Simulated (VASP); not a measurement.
Write the native input for VASP 6.6.1 that does the following.

```yaml
Task: single point
Functional: PBEsol
Potentials_or_basis: VASP PAW PBE potentials, release 64 (Zr_sv, Os)
Cutoff: 520 eV
k_mesh: 13 × 13 × 13
Occupations: fermi-dirac, width 0.05 eV
Spin: no spin polarisation
Dipole_correction: no
Further_INCAR_settings: ALGO = Normal; EDIFF = 1e-06; NBANDS = 17
```

The structure of ZrOs lies in POSCAR:

```
ZrOs
1.0
    3.2470552711      0.0000000000      0.0000000000
    0.0000000000      3.2470552711      0.0000000000
    0.0000000000      0.0000000000      3.2470552711
Zr Os
1 1
Direct
    0.5000000000      0.5000000000      0.5000000000
    0.0000000000      0.0000000000      0.0000000000
```

The input as run:

INCAR

```
SYSTEM = ZrOs
PREC = Accurate
ENCUT = 520
EDIFF = 1E-6
ISMEAR = -1
SIGMA = 0.05
LREAL = .False.
LASPH = .True.
NELM = 80
ALGO = Normal
ISIF = 2
LWAVE = .False.
LCHARG = .False.
GGA = PS
NBANDS = 17
```

KPOINTS

```
regular mesh
0
Gamma
  13 13 13
  0 0 0
```

Potentials or basis: VASP PAW PBE potentials, release 64 (Zr_sv, Os).

The run is started by

```bash
$ cat potpaw_PBE.64/Zr_sv/POTCAR potpaw_PBE.64/Os/POTCAR > POTCAR
$ mpirun -np 1 vasp_std > vasp.out
```

It gave:

The pressure is 0.1 GPa and the band gap on the k mesh is zero (bands 10 and 11 overlap by 1.05 eV).

Caveat: the PAW data sets were made with another functional, which shifts forces and pressure a little; spin-orbit coupling is left out, which moves the levels of the heavy elements.

It took 22 s on 1 thread of Intel(R) Xeon(R) Platinum 8375C CPU @ 2.90GHz (Ice Lake), with other jobs on the host, peak memory 0.18 GiB.
